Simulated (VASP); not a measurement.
Level of theory: SCAN meta-GGA, VASP's PBE PAW potentials (set 64) (plane waves; VASP).

A VASP calculation is set up with these files.

### KPOINTS
```
Automatic mesh
0
Gamma
6 6 6
0 0 0
```

POSCAR:
```
SnSe
6.3199160
  0.3376026472  -0.9412887405   0.0000000000
  0.3376026472   0.9412887405   0.0000000000
  0.0000000000   0.0000000000   0.6710713531
Sn Se
2 2
Cartesian
  0.3376026472  -0.7043556981   0.1677678383
  0.3376026472   0.7043556981   0.5033035148
  0.3376026472  -0.2761049899   0.1677678383
  0.3376026472   0.2761049899   0.5033035148
```

**INCAR**
```
LMAXMIX = 4   ! l cut-off of mixed one-centre charges
SYSTEM = SnSe
LREAL = .False.   ! projection in real space or not
LMIXTAU = .True.
PREC = Accurate
ENCUT = 400   ! plane-wave cut-off (eV)
LCHARG = .False.
METAGGA = SCAN
LEFG = .True.
ISMEAR = -5
LORBIT = 11   ! lm-projected
ALGO = Normal
EDIFF = 1E-7   ! SCF stop (eV)
NEDOS = 601   ! DOS grid
LASPH = .True.   ! aspherical one-centre terms
LWAVE = .False.
NELM = 100   ! most electronic steps
ISIF = 2
```

**KPOINTS_OPT**
```
k-points along high-symmetry lines
5
Line-mode
Reciprocal
  0.000000   0.000000   0.000000 ! GAMMA
 -0.500000   0.500000   0.000000 ! Y

 -0.500000   0.500000   0.000000 ! Y
 -0.283896   0.716104   0.000000 ! C_0

  0.283896   0.283896   0.000000 ! SIGMA_0
  0.000000   0.000000   0.000000 ! GAMMA

  0.000000   0.000000   0.000000 ! GAMMA
  0.000000   0.000000   0.500000 ! Z

  0.000000   0.000000   0.500000 ! Z
  0.283896   0.283896   0.500000 ! A_0

 -0.283896   0.716104   0.500000 ! E_0
 -0.500000   0.500000   0.500000 ! T

 -0.500000   0.500000   0.500000 ! T
 -0.500000   0.500000   0.000000 ! Y

  0.000000   0.000000   0.000000 ! GAMMA
  0.000000   0.500000   0.000000 ! S

  0.000000   0.500000   0.000000 ! S
  0.000000   0.500000   0.500000 ! R

  0.000000   0.500000   0.500000 ! R
  0.000000   0.000000   0.500000 ! Z

  0.000000   0.000000   0.500000 ! Z
 -0.500000   0.500000   0.500000 ! T
```

POTCAR, in this order: Sn_d Se (PBE.64 set). Program: vasp_std.

The run wrote:

OSZICAR:
```
       N       E                     dE             d eps       ncg     rms          rms(c)
DAV:   1     0.237249319086E+03    0.23725E+03   -0.17860E+04  2504   0.186E+03
DAV:   2    -0.782950746616E+02   -0.31554E+03   -0.31262E+03  2672   0.469E+02
DAV:   3    -0.118477465228E+03   -0.40182E+02   -0.39847E+02  3120   0.160E+02
DAV:   4    -0.119793199472E+03   -0.13157E+01   -0.13150E+01  2792   0.335E+01
DAV:   5    -0.119831385703E+03   -0.38186E-01   -0.38181E-01  3432   0.573E+00    0.416E+00
DAV:   6    -0.115960389595E+03    0.38710E+01   -0.26537E+00  3376   0.205E+01    0.322E+00
DAV:   7    -0.112685781817E+03    0.32746E+01   -0.11479E+00  3008   0.636E+00    0.171E+00
DAV:   8    -0.113337152690E+03   -0.65137E+00   -0.11860E+00  2704   0.615E+00    0.979E-01
DAV:   9    -0.113180441403E+03    0.15671E+00   -0.68737E-01  2496   0.690E+00    0.722E-01
DAV:  10    -0.113263946418E+03   -0.83505E-01   -0.26610E-01  2496   0.445E+00    0.388E-01
DAV:  11    -0.113437030914E+03   -0.17308E+00   -0.33084E-01  2496   0.526E+00    0.174E-01
DAV:  12    -0.113434962075E+03    0.20688E-02   -0.27982E-02  2816   0.153E+00    0.175E-01
DAV:  13    -0.113432634390E+03    0.23277E-02   -0.80503E-03  2672   0.853E-01    0.132E-01
DAV:  14    -0.113438675236E+03   -0.60408E-02   -0.27045E-02  2528   0.139E+00    0.683E-02
DAV:  15    -0.113438922776E+03   -0.24754E-03   -0.78479E-03  3144   0.852E-01    0.121E-01
DAV:  16    -0.113438759196E+03    0.16358E-03   -0.20856E-03  2576   0.472E-01    0.905E-02
DAV:  17    -0.113438498861E+03    0.26033E-03   -0.99887E-04  2792   0.279E-01    0.553E-02
DAV:  18    -0.113438336802E+03    0.16206E-03   -0.22850E-04  2936   0.134E-01    0.389E-02
DAV:  19    -0.113438451203E+03   -0.11440E-03   -0.10266E-04  2608   0.978E-02    0.384E-02
DAV:  20    -0.113438598892E+03   -0.14769E-03   -0.11910E-03  2544   0.304E-01    0.151E-02
DAV:  21    -0.113438620398E+03   -0.21506E-04   -0.11564E-04  3328   0.885E-02    0.711E-03
DAV:  22    -0.113438632678E+03   -0.12279E-04   -0.35162E-05  2536   0.519E-02    0.884E-03
DAV:  23    -0.113438610868E+03    0.21810E-04   -0.73058E-06  2696   0.244E-02    0.714E-03
DAV:  24    -0.113438587460E+03    0.23408E-04   -0.43527E-05  2536   0.590E-02    0.195E-03
DAV:  25    -0.113438588898E+03   -0.14378E-05   -0.52959E-06  2880   0.201E-02    0.826E-04
DAV:  26    -0.113438588913E+03   -0.14834E-07   -0.44508E-07  2328   0.554E-03
   1 F= -.11343859E+03 E0= -.11343859E+03  d E =0.000000E+00
       N       E                     dE             ncg
       N       E                     dE             ncg
```

OUTCAR:
```
------------------------ aborting loop because EDIFF is reached ----------------------------------------
  FORCE on cell =-STRESS in cart. coord.  units (eV):
  Direction    XX          YY          ZZ          XY          YZ          ZX
  --------------------------------------------------------------------------------------
  Total       -0.0374976      0.1479982      0.0272095      0.0000000      0.0000000      0.0000000
  in kB       -0.5580245      2.2024488      0.4049206      0.0000000      0.0000000      0.0000000
  external PRESSURE =       0.6831150 kB  Pullay stress =       0.0000000 kB
  volume of cell :      107.66
      direct lattice vectors                 reciprocal lattice vectors
     2.133620372 -5.948865772  0.000000000     0.234343469 -0.084049636  0.000000000
     2.133620372  5.948865772  0.000000000     0.234343469  0.084049636  0.000000000
     0.000000000  0.000000000  4.241114581     0.000000000  0.000000000  0.235787075
 POSITION                                       TOTAL-FORCE (eV/Angst)
 -----------------------------------------------------------------------------------
      2.13362     -4.45147      1.06028         0.000000      0.019306     -0.000000
      2.13362      4.45147      3.18084         0.000000     -0.019306      0.000000
      2.13362     -1.74496      1.06028         0.000000      0.034851     -0.000000
      2.13362      1.74496      3.18084         0.000000     -0.034851      0.000000
 -----------------------------------------------------------------------------------
    total drift:                                0.000000     -0.000000     -0.000000
  FREE ENERGIE OF THE ION-ELECTRON SYSTEM (eV)
  ---------------------------------------------------
  free  energy   TOTEN  =      -113.4385889128 eV

  energy  without entropy=     -113.4385889128  energy(sigma->0) =     -113.43858891

 total charge

# of ion       s       p       d       tot
------------------------------------------
    1        1.333   0.713   9.993  12.039
    2        1.333   0.713   9.993  12.039
    3        1.473   2.363   0.024   3.860
    4        1.473   2.363   0.024   3.860
--------------------------------------------------
tot          5.612   6.152  20.033  31.798

 Electric field gradients after diagonalization (V/A^2)
 (convention: |V_zz| > |V_xx| > |V_yy|)
----------------------------------------------------------------------
 ion       V_xx      V_yy      V_zz     asymmetry (V_yy - V_xx)/ V_zz
----------------------------------------------------------------------
   1      66.158    59.197  -125.355       0.056
   2      66.158    59.197  -125.355       0.056
   3       8.024     0.729    -8.753       0.833
   4       8.024     0.729    -8.753       0.833
```
(Selected blocks of OUTCAR.)

**OUTCAR**
```
 val. band max:        5.2529145030   @ k =   0.5000   0.5000   0.3333

 cond. band min:       5.6578566106   @ k =   0.5000   0.5000   0.0000


 Fermi energy:         5.2964245670

 k-point     1 :       0.0000    0.0000    0.0000
  band No.  band energies     occupation
      1     -16.7686      2.00000
      2     -16.7653      2.00000
      3     -16.7582      2.00000
      4     -16.7581      2.00000
      5     -16.7472      2.00000
      6     -16.7399      2.00000
      7     -16.7211      2.00000
      8     -16.7093      2.00000
      9     -16.7091      2.00000
     10     -16.6861      2.00000
     11      -9.1739      2.00000
     12      -7.6163      2.00000
     13      -1.1415      2.00000
     14      -0.3750      2.00000
     15       0.2034      2.00000
     16       1.5484      2.00000
     17       1.8478      2.00000
     18       2.7468      2.00000
     19       3.3432      2.00000
     20       4.6081      2.00000
     21       9.1578      0.00000
     22       9.3452      0.00000
     23       9.5749      0.00000
     24      10.0415      0.00000

 k-point     2 :       0.1667    0.0000    0.0000
  band No.  band energies     occupation
      1     -16.7666      2.00000
      2     -16.7630      2.00000
      3     -16.7619      2.00000
      4     -16.7593      2.00000
      5     -16.7423      2.00000
      6     -16.7380      2.00000
      7     -16.7218      2.00000
      8     -16.7128      2.00000
      9     -16.7069      2.00000
     10     -16.6873      2.00000
     11      -9.0208      2.00000
     12      -7.6396      2.00000
     13      -1.7366      2.00000
     14      -0.9260      2.00000
     15       0.3727      2.00000
     16       1.7942      2.00000
     17       2.2861      2.00000
     18       3.4616      2.00000
     19       3.6159      2.00000
     20       4.5301      2.00000
     21       7.8407      0.00000
     22       8.8020      0.00000
     23       9.3977      0.00000
     24       9.4793      0.00000
...
```

Unless said otherwise, spin-orbit coupling is left out, though it shifts the bands of the heavy elements here.

The structure comes from a measured SnSe entry (Cmcm) of the Crystallography Open Database, whose conditions weren't checked. It was relaxed first.
